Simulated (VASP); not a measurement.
Output of a VASP run:

### OSZICAR
```
...
DAV:  24    -0.184634646675E+02    0.60986E-02   -0.13524E-03  1282   0.295E-01    0.380E+00
DAV:  25    -0.184583631120E+02    0.51016E-02   -0.10811E-03  1248   0.257E-01    0.363E+00
DAV:  26    -0.184540858113E+02    0.42773E-02   -0.89285E-04  1202   0.225E-01    0.346E+00
DAV:  27    -0.184504916922E+02    0.35941E-02   -0.71804E-04  1184   0.199E-01    0.329E+00
DAV:  28    -0.184474651377E+02    0.30266E-02   -0.59500E-04  1162   0.178E-01    0.313E+00
DAV:  29    -0.184449123619E+02    0.25528E-02   -0.48804E-04  1118   0.159E-01    0.298E+00
DAV:  30    -0.184427558325E+02    0.21565E-02   -0.40223E-04  1086   0.143E-01    0.284E+00
DAV:  31    -0.184409318074E+02    0.18240E-02   -0.33562E-04  1072   0.128E-01    0.270E+00
DAV:  32    -0.184393869701E+02    0.15448E-02   -0.27569E-04  1086   0.117E-01    0.257E+00
DAV:  33    -0.184380771066E+02    0.13099E-02   -0.23079E-04  1078   0.106E-01    0.244E+00
DAV:  34    -0.184369658112E+02    0.11113E-02   -0.19339E-04  1068   0.969E-02    0.232E+00
DAV:  35    -0.184360221134E+02    0.94370E-03   -0.15953E-04  1058   0.887E-02    0.220E+00
DAV:  36    -0.184352204572E+02    0.80166E-03   -0.13669E-04  1062   0.812E-02    0.209E+00
DAV:  37    -0.184345392707E+02    0.68119E-03   -0.11267E-04  1058   0.746E-02    0.199E+00
DAV:  38    -0.184339603079E+02    0.57896E-03   -0.96659E-05  1070   0.687E-02    0.189E+00
DAV:  39    -0.184334683413E+02    0.49197E-03   -0.81131E-05  1052   0.632E-02    0.179E+00
DAV:  40    -0.184330504137E+02    0.41793E-03   -0.69229E-05  1060   0.586E-02    0.170E+00
DAV:  41    -0.184326955572E+02    0.35486E-03   -0.58128E-05  1046   0.543E-02    0.161E+00
DAV:  42    -0.184323945059E+02    0.30105E-03   -0.50450E-05  1046   0.503E-02    0.153E+00
DAV:  43    -0.184321393873E+02    0.25512E-03   -0.42505E-05  1044   0.467E-02    0.145E+00
DAV:  44    -0.184319234643E+02    0.21592E-03   -0.36730E-05  1040   0.436E-02    0.138E+00
DAV:  45    -0.184317410727E+02    0.18239E-03   -0.31644E-05  1028   0.405E-02    0.131E+00
DAV:  46    -0.184315873121E+02    0.15376E-03   -0.27134E-05  1044   0.380E-02    0.124E+00
DAV:  47    -0.184314580160E+02    0.12930E-03   -0.23473E-05  1022   0.355E-02    0.118E+00
DAV:  48    -0.184313496676E+02    0.10835E-03   -0.20517E-05  1038   0.332E-02    0.112E+00
DAV:  49    -0.184312592001E+02    0.90468E-04   -0.17654E-05  1028   0.311E-02    0.106E+00
DAV:  50    -0.184311840077E+02    0.75192E-04   -0.15484E-05  1042   0.292E-02    0.100E+00
DAV:  51    -0.184311218667E+02    0.62141E-04   -0.13460E-05   994   0.274E-02    0.952E-01
DAV:  52    -0.184310708702E+02    0.50997E-04   -0.11981E-05  1058   0.257E-02    0.902E-01
DAV:  53    -0.184310293615E+02    0.41509E-04   -0.10266E-05   978   0.243E-02    0.855E-01
DAV:  54    -0.184309959347E+02    0.33427E-04   -0.93303E-06  1026   0.228E-02    0.811E-01
DAV:  55    -0.184309693758E+02    0.26559E-04   -0.79869E-06   918   0.216E-02    0.769E-01
DAV:  56    -0.184309486368E+02    0.20739E-04   -0.73114E-06   930   0.202E-02    0.728E-01
DAV:  57    -0.184309328465E+02    0.15790E-04   -0.63960E-06   872   0.189E-02    0.690E-01
DAV:  58    -0.184309212252E+02    0.11621E-04   -0.56816E-06   920   0.178E-02    0.654E-01
DAV:  59    -0.184309131085E+02    0.81168E-05   -0.50705E-06   864   0.168E-02    0.620E-01
DAV:  60    -0.184309079302E+02    0.51783E-05   -0.45421E-06   902   0.159E-02    0.588E-01
DAV:  61    -0.184309052048E+02    0.27254E-05   -0.40701E-06   846   0.151E-02    0.557E-01
DAV:  62    -0.184309045144E+02    0.69040E-06   -0.36318E-06   868   0.142E-02
   1 F= -.18430905E+02 E0= -.18430905E+02  d E =-.185329E-11
```

File OUTCAR:
```
------------------------ aborting loop because EDIFF is reached ----------------------------------------
  FORCE on cell =-STRESS in cart. coord.  units (eV):
  Direction    XX          YY          ZZ          XY          YZ          ZX
  --------------------------------------------------------------------------------------
  Total        1.9265373      1.9265369      1.7422240      0.0000000      0.0000000      0.0000000
  in kB       32.4461042     32.4460969     29.3419600      0.0000000      0.0000000      0.0000000
  external PRESSURE =      31.4113870 kB  Pullay stress =       0.0000000 kB
  volume of cell :       95.13
      direct lattice vectors                 reciprocal lattice vectors
     4.015430000  0.000000000  0.000000000     0.249039331  0.143782941  0.000000000
    -2.007715000  3.477464000  0.000000000     0.000000000  0.287565881  0.000000000
     0.000000000  0.000000000  6.812880000     0.000000000  0.000000000  0.146780803
 POSITION                                       TOTAL-FORCE (eV/Angst)
 -----------------------------------------------------------------------------------
      0.00000      0.00000      0.00000         0.000000      0.000000      0.000000
     -0.00000      2.31831      4.31446         0.000000      0.000000      0.021420
      2.00772      1.15915      2.49842        -0.000000     -0.000000     -0.021420
      2.00772      1.15915      5.01598         0.000000     -0.000000      0.169996
     -0.00000      2.31831      1.79690        -0.000000      0.000000     -0.169996
 -----------------------------------------------------------------------------------
    total drift:                                0.000000      0.000000      0.000000
  FREE ENERGIE OF THE ION-ELECTRON SYSTEM (eV)
  ---------------------------------------------------
  free  energy   TOTEN  =       -18.4309045144 eV

  energy  without entropy=      -18.4309045144  energy(sigma->0) =      -18.43090451
```
(Selected blocks of OUTCAR.)

### POSCAR
```
Ca(ZnP)2
1
    4.0154300000     0.0000000000     0.0000000000
   -2.0077150000     3.4774640000     0.0000000000
    0.0000000000     0.0000000000     6.8128800000
Ca Zn P
1 2 2
Direct
  0.0000000000   0.0000000000   0.0000000000
  0.3333330000   0.6666670000   0.6332800000
  0.6666670000   0.3333330000   0.3667200000
  0.6666670000   0.3333330000   0.7362500000
  0.3333330000   0.6666670000   0.2637500000
```

Write an INCAR and KPOINTS that could have produced this output.

Several could match; the one computed here: the input of the run itself, PBE GGA, plane waves, VASP's PBE PAW potentials (set 64).

**INCAR**
```
# general
SYSTEM  = Ca(ZnP)2
PREC    = Accurate
ENCUT   = 400
LREAL   = F
LASPH   = T

# electronic loop
EDIFF   = 1E-6
NELM    = 100
ALGO    = Normal
IMIX    = 1
AMIX    = 0.05
BMIX    = 1.0
LMAXMIX = 4

# smearing
ISMEAR  = 0
SIGMA   = 0.05

# functional
GGA     = PE

# ions
ISIF    = 2

# output
LWAVE   = F
LCHARG  = F
```

File KPOINTS:
```
K-points
0
gamma
  6 6 3
```

POTCAR, in this order: Ca_sv Zn P (PBE.64 set). Program: vasp_std.

The structure comes from a computed database's CaZn2P2 entry (P-3m1); how it stands against other phases isn't given here. The cell was not relaxed at this level. The run is one of a series of settings (AMIX = 0.05, BMIX = 1.0, IMIX = 1 against the base run), some of them coarse on purpose.
